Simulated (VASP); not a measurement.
**A VASP study of CeNiC2 (rev-vdW-DF2 + U): structure first, properties next**

Aim: relax CeNiC2, then compute properties on the relaxed cell. The steps: relaxing cell and atoms (rev-vdW-DF2 + U), second relaxation, single point with fields (rev-vdW-DF2 + U), band structure (rev-vdW-DF2 + U), total and projected DOS (rev-vdW-DF2 + U), volume scan with rev-vdW-DF2 + U, fit for rev-vdW-DF2 + U and optical spectrum (rev-vdW-DF2 + U). The start is a computed cell from the Materials Project.

Program: VASP 6.6.1. Level of theory: rev-vdW-DF2, DFT+U (Ce f 7 eV, Ni d 3 eV), spin-polarised from a ferromagnetic start; plane waves and PAW (Ce, Ni, C). Results are calculated unless marked as measured.

### 1. The starting structure

Before any relaxation, the start is as follows. The structure is orthorhombic, space group Amm2 (No. 38). Conventional cell: a = 3.863 Å, b = 4.509 Å, c = 6.059 Å, α = 90.00°, β = 90.00°, γ = 90.00°. Nearest to Ce lie 8 C at 2.73 to 2.78 Å and 6 Ni at 3.04 to 3.07 Å. Nearest to Ni lie 4 C at 1.95 to 2.00 Å and 6 Ce at 3.04 to 3.07 Å. C has 1 C at 1.38 Å and 2 Ni at 1.95 to 2.00 Å and 4 Ce at 2.73 to 2.78 Å nearest. Farther neighbours are not listed.

As a file:

```cif
data_structure
_symmetry_space_group_name_H-M 'P 1'
_symmetry_Int_Tables_number 1
_cell_length_a 3.8631
_cell_length_b 3.7763
_cell_length_c 3.7763
_cell_angle_alpha 73.313
_cell_angle_beta 90.000
_cell_angle_gamma 90.000
_cell_volume 52.77
loop_
_atom_site_label
_atom_site_type_symbol
_atom_site_fract_x
_atom_site_fract_y
_atom_site_fract_z
_atom_site_occupancy
Ce1 Ce 0.00000 0.99336 0.99336 1
Ni2 Ni 0.50000 0.59890 0.59890 1
C3 C 0.50000 0.44231 0.13703 1
C4 C 0.50000 0.13703 0.44231 1
```

### 2. Relaxing cell and atoms (rev-vdW-DF2 + U)

The start need not lie at this functional's minimum. ISIF = 3 frees volume, shape and positions, and EDIFFG sets the threshold on forces and stress at which the search stops. rev-vdW-DF2 revises the exchange of vdW-DF2 for solids. LUSE_VDW switches on a nonlocal correlation term for dispersion. A Hubbard U penalises fractional filling of the localised shell, which semilocal functionals favour.

INCAR

```
SYSTEM = CeNiC2
PREC = Accurate
ENCUT = 520
EDIFF = 1E-06
NELM = 150
ISMEAR = 0
SIGMA = 0.05
LREAL = .FALSE.
ALGO = Normal
GGA = MK
AGGAC = 0
LUSE_VDW = .TRUE.
PARAM1 = 0.1234
PARAM2 = 0.711357
ZAB_VDW = -1.8867
LASPH = .TRUE.
NBANDS = 23
ISPIN = 2
MAGMOM = 1 1 0 0
LDAU = .TRUE.
LDAUTYPE = 2
LDAUL = 3 2 -1
LDAUU = 7 3 0
LDAUJ = 0 0 0
LDAUPRINT = 1
LMAXMIX = 6
AMIX = 0.2
BMIX = 1E-04
AMIX_MAG = 0.8
BMIX_MAG = 1E-04
LORBIT = 11
LWAVE = .FALSE.
LCHARG = .FALSE.
KPAR = 4
IBRION = 2
NSW = 60
ISIF = 3
EDIFFG = -0.01
```

POSCAR

```
CeNiC2
1.0
    3.8630680100      0.0000000000      0.0000000000
    0.0000000000      2.2544835692      3.0294332271
    0.0000000000     -2.2544835692      3.0294332271
Ce Ni C
1 1 2
Direct
    0.0000000000      0.9933555900      0.9933555900
    0.5000000000      0.5989025200      0.5989025200
    0.5000000000      0.4423123600      0.1370295300
    0.5000000000      0.1370295300      0.4423123600
```

KPOINTS

```
Automatic mesh
0
Gamma
7 7 7
0 0 0
```

PAW data sets: Ce, Ni and C (PBE family, release 64).

The run is started by

```bash
mpirun -np 4 vasp_std
```

Output:

```text
[banner, memory and clock lines left out]
running    4 mpi-ranks, on    1 nodes
 distrk:  each k-point on    1 cores,    4 groups
 distr:  one band on    1 cores,    1 groups

 POSCAR found type information on POSCAR CeNiC
 POSCAR found :  3 types and       4 ions
|                                                                             |
|               ----> ADVICE to this user running VASP <----                  |
|                                                                             |
|     You have switched on vdW-DFT.                                           |
|     This routine was written and supplied by Jiri Klimes. We recommend      |
|     that you carefully read and cite the following publications:            |
|       J. Klimes, D.R. Bowler, A. Michelides                                 |
|          J. Phys.: Cond Matt. 22 022201 (2010)                              |
|       J. Klimes, D.R. Bowler, A. Michelides                                 |
|          Phys. Rev. B. 83, 195131 (2011)                                    |
|     and references therein.                                                 |
|                                                                             |

|                                                                             |
|               ----> ADVICE to this user running VASP <----                  |
|                                                                             |
|     You enforced a specific xc type in the INCAR file but a different       |
|     [... a line on the potential file left out ...]
|     I HOPE YOU KNOW WHAT YOU ARE DOING!                                     |
|                                                                             |

 LDA part: xc-table for (Slater+PW92), standard interpolation
 POSCAR, INCAR and KPOINTS ok, starting setup
 FFT: planning ... GRIDC
 FFT: planning ... GRID_SOFT
 FFT: planning ... GRID
 WAVECAR not read
 entering main loop
       N       E                     dE             d eps       ncg     rms          rms(c)
DAV:   1     0.261453500848E+03    0.26145E+03   -0.12965E+04  5904   0.166E+03
DAV:   2     0.160750638243E+02   -0.24538E+03   -0.21704E+03  6450   0.303E+02
DAV:   3    -0.242376466205E+02   -0.40313E+02   -0.38884E+02  7704   0.138E+02
DAV:   4    -0.262477115067E+02   -0.20101E+01   -0.19782E+01  8951   0.321E+01
DAV:   5    -0.263770279116E+02   -0.12932E+00   -0.12912E+00 10279   0.715E+00    0.218E+01
DAV:   6    -0.207850656481E+02    0.55920E+01   -0.40556E+01 10850   0.702E+01    0.138E+01
DAV:   7    -0.198866723116E+02    0.89839E+00   -0.13027E+01  9964   0.426E+01    0.651E+00
DAV:   8    -0.199154796874E+02   -0.28807E-01   -0.15291E+00 10737   0.135E+01    0.545E+00
DAV:   9    -0.200615473109E+02   -0.14607E+00   -0.11549E+00 10125   0.108E+01    0.590E+00
DAV:  10    -0.200929886944E+02   -0.31441E-01   -0.63146E-01 11055   0.670E+00    0.629E+00
DAV:  11    -0.199592215741E+02    0.13377E+00   -0.79085E-01 10349   0.266E+00    0.370E+00
DAV:  12    -0.199793870745E+02   -0.20166E-01   -0.42456E-02  8807   0.247E+00    0.370E+00
DAV:  13    -0.200537842382E+02   -0.74397E-01   -0.19198E-01  8779   0.513E+00    0.373E+00
DAV:  14    -0.200429198204E+02    0.10864E-01   -0.26734E-01  8403   0.453E+00    0.113E+00
DAV:  15    -0.200638529159E+02   -0.20933E-01   -0.13717E-01 10974   0.138E+00    0.154E+00
DAV:  16    -0.200622016002E+02    0.16513E-02   -0.23320E-03  7514   0.337E-01    0.143E+00
DAV:  17    -0.200511227782E+02    0.11079E-01   -0.60441E-02 10360   0.800E-01    0.772E-01
DAV:  18    -0.200526002538E+02   -0.14775E-02   -0.19437E-02  9344   0.539E-01    0.733E-01
DAV:  19    -0.200525187505E+02    0.81503E-04   -0.67074E-03  7980   0.619E-01    0.344E-01
DAV:  20    -0.200523799951E+02    0.13876E-03   -0.13443E-03 10053   0.249E-01    0.979E-02
DAV:  21    -0.200525192714E+02   -0.13928E-03   -0.69281E-04  8076   0.226E-01    0.179E-01
DAV:  22    -0.200524165201E+02    0.10275E-03   -0.51831E-04 10540   0.121E-01    0.438E-02
DAV:  23    -0.200524237436E+02   -0.72235E-05   -0.27963E-05  8437   0.329E-02    0.435E-02
DAV:  24    -0.200524159434E+02    0.78002E-05   -0.64441E-05  8396   0.821E-02    0.291E-02
DAV:  25    -0.200524166798E+02   -0.73640E-06   -0.11609E-05  7636   0.262E-02    0.113E-02
DAV:  26    -0.200524170247E+02   -0.34488E-06   -0.23988E-06  7642   0.142E-02
   1 F= -.20052417E+02 E0= -.20049405E+02  d E =-.200524E+02  mag=     0.0002
 curvature:   0.00 expect dE= 0.000E+00 dE for cont linesearch  0.000E+00
 trial: gam= 0.00000 g(F)=  0.845E-02 g(S)=  0.282E-01 ort = 0.000E+00 (trialstep = 0.100E+01)
 search vector abs. value=  0.367E-01
 bond charge predicted
       N       E                     dE             d eps       ncg     rms          rms(c)
DAV:   1    -0.205972751752E+02   -0.54486E+00   -0.84376E+00  8610   0.310E+01    0.608E+00
DAV:   2    -0.201160482699E+02    0.48123E+00   -0.22660E+00  8558   0.213E+01    0.177E+00
DAV:   3    -0.201217076645E+02   -0.56594E-02   -0.50158E-01  9916   0.778E+00    0.257E+00
DAV:   4    -0.200790674274E+02    0.42640E-01   -0.26698E-01 10234   0.403E+00    0.984E-01
DAV:   5    -0.200824304264E+02   -0.33630E-02   -0.14319E-01  9616   0.259E+00    0.190E+00
DAV:   6    -0.200706839299E+02    0.11746E-01   -0.20844E-02  8256   0.725E-01    0.124E+00
DAV:   7    -0.200650669957E+02    0.56169E-02   -0.43739E-02 10352   0.175E+00    0.801E-01
DAV:   8    -0.200633458602E+02    0.17211E-02   -0.37370E-02  8516   0.110E+00    0.575E-01
DAV:   9    -0.200616782747E+02    0.16676E-02   -0.19292E-02 10879   0.918E-01    0.326E-01
DAV:  10    -0.200618328343E+02   -0.15456E-03   -0.62330E-04  8101   0.180E-01    0.336E-01
DAV:  11    -0.200614017656E+02    0.43107E-03   -0.14495E-03  9090   0.387E-01    0.874E-02
DAV:  12    -0.200613963405E+02    0.54251E-05   -0.39682E-04  9706   0.146E-01    0.442E-02
DAV:  13    -0.200613941375E+02    0.22030E-05   -0.91041E-05  8352   0.438E-02    0.321E-02
DAV:  14    -0.200613911988E+02    0.29387E-05   -0.12262E-05  8239   0.383E-02    0.800E-03
DAV:  15    -0.200613913916E+02   -0.19276E-06   -0.24396E-06  6934   0.139E-02
   2 F= -.20061391E+02 E0= -.20058491E+02  d E =-.897437E-02  mag=     0.0004
[...]
3 F= -.20064750E+02 E0= -.20061811E+02  d E =-.123326E-01  mag=     0.0000
[...]
4 F= -.20064309E+02 E0= -.20061367E+02  d E =0.440881E-03  mag=     0.0001
[...]
5 F= -.20065186E+02 E0= -.20062248E+02  d E =-.436497E-03  mag=     0.0000
[...]
6 F= -.20065476E+02 E0= -.20062506E+02  d E =-.290183E-03  mag=     0.0000
[...]
7 F= -.20065479E+02 E0= -.20062511E+02  d E =-.293069E-03  mag=     0.0000
 curvature:  -0.51 expect dE=-0.479E-04 dE for cont linesearch -0.583E-09
 trial: gam= 0.12223 g(F)=  0.347E-04 g(S)=  0.593E-04 ort =-0.110E-05 (trialstep = 0.810E+00)
 search vector abs. value=  0.109E-03
 bond charge predicted
       N       E                     dE             d eps       ncg     rms          rms(c)
DAV:   1    -0.200655848038E+02   -0.10479E-03   -0.70177E-03  7472   0.110E+00    0.704E-02
DAV:   2    -0.200655942337E+02   -0.94299E-05   -0.76474E-04  7364   0.334E-01    0.751E-02
DAV:   3    -0.200655846176E+02    0.96161E-05   -0.24297E-04 10839   0.151E-01    0.798E-02
DAV:   4    -0.200662945129E+02   -0.70990E-03   -0.11923E-03 10679   0.774E-02    0.433E-01
DAV:   5    -0.200655459914E+02    0.74852E-03   -0.13128E-03 10524   0.760E-02    0.525E-02
DAV:   6    -0.200655281187E+02    0.17873E-04   -0.49052E-05  9216   0.603E-02    0.111E-02
DAV:   7    -0.200655282443E+02   -0.12559E-06   -0.61721E-06  7793   0.196E-02
   8 F= -.20065528E+02 E0= -.20062552E+02  d E =-.490836E-04  mag=     0.0000
 trial-energy change:   -0.000049  1 .order   -0.000049   -0.000076   -0.000023
 step:   1.1524(harm=  1.1524)  dis= 0.00122  next Energy=   -20.065533 (dE=-0.541E-04)
 reached required accuracy - stopping structural energy minimisation
```

Wall time 6.5 min (4 MPI ranks of Intel Xeon Platinum 8488C (Sapphire Rapids), shared host); peak memory 1.8 GiB.

Lines that name or quote the potential files are left out of all logs, and their timing lines are given in words.

(Part 1 of 10 ends here.)

[Lines on the potential files, build, host, timing and source positions are cut from VASP's logs without a mark.]

[Logs are printed without paths, hosts, clocks, repeated set-up lines and the standing remarks that a program may print on its own settings, such as how far it seeks lower states.]

[Hosts, paths, dates, database ids (printed as entryN), source tags and the programs' standing remarks are cut or masked in the printed files.]

[A measured line is paired with the nearest computed mode of its activity, which favours agreement.]

[In band tables of VASP the shares of atoms and orbitals are scaled to a sum of 1 inside the atoms' spheres.]
